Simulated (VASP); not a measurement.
Calculation: PBEsol GGA, VASP's PBE PAW potentials (set 64) (plane waves; VASP).

VASP ran on this input.

**INCAR**
```
SYSTEM = ZrN
PREC = Accurate; ENCUT = 600; LREAL = .FALSE.
LASPH = .TRUE.
EDIFF = 1E-7; NELM = 100; ALGO = Normal
LMAXMIX = 4
ISMEAR = 1; SIGMA = 0.1
GGA = PS
IBRION = 2; NSW = 30; ISIF = 2
EDIFFG = -0.01
LWAVE = .FALSE.; LCHARG = .FALSE.
```

### POSCAR
```
ZrN
1
    0.0000000000     2.2542899945     2.2542899945
    2.2542899945     0.0000000000     2.2542899945
    2.2542899945     2.2542899945     0.0000000000
Zr N
1 1
Direct
  0.0000000000   0.0000000000   0.0000000000
  0.5000000000   0.5000000000   0.5000000000
```

**KPOINTS**
```
Automatic mesh
0
Gamma
12 12 12
0 0 0
```

POTCAR, in this order: Zr_sv N (PBE.64 set). Program: vasp_std.

Task: What will the output report for the number of irreducible k-points (NKPTS), number of bands (NBANDS), largest plane-wave count, number of space-group operations, FFT grid (NGX, NGY, NGZ)?

Result: 
| Property | Value |
|---|---|
| number of irreducible k-points (NKPTS) | 72 |
| number of bands (NBANDS) | 12 |
| largest plane-wave count | 778 |
| number of space-group operations | 48 |
| FFT grid (NGX, NGY, NGZ) | 28 × 28 × 28 |

The compound is ZrN in the rock salt structure. This cell was strained or had an atom moved on purpose. The electron count is odd and the run is not spin-polarised, which forces a metal.
